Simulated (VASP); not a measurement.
Given:

```
CELL_PARAMETERS angstrom
      5.08281     0.00000     0.00000
      0.00000     5.08281     0.00000
      0.00000     0.00000    29.62709
ATOMIC_POSITIONS crystal
  K  0.00000 0.50000 0.31948
  K  0.50000 0.00000 0.43917
  K  0.00000 0.50000 0.56083
  K  0.50000 0.00000 0.68052
  I  0.00000 0.50000 0.43908
  I  0.50000 0.00000 0.31697
  I  0.00000 0.50000 0.68303
  I  0.50000 0.00000 0.56092
```

Calculation: PBE GGA, VASP's PBE PAW potentials (set 64) (plane waves; VASP). Numerical set-up: PREC = Normal, 400 eV cut-off, 4×4×1 Γ-centred mesh, Gaussian smearing of 0.050 eV, potentials K_sv I.

Unless said otherwise, spin-orbit coupling is left out, though it shifts the bands of the heavy elements here.

### Question
Estimate the energy per atom (σ→0), band gap (on the k-mesh) with the smallest direct gap where there is one.

### Answer

band gap (on the k-mesh): 3.89 eV
smallest direct gap (on the k-mesh): 3.89 eV
energy per atom (σ→0): -2.749 eV/atom

The absolute energy has meaning only against runs of the same code, potentials and settings.

The cell is a thin slab with vacuum, built from KI (rock salt): (100) face.
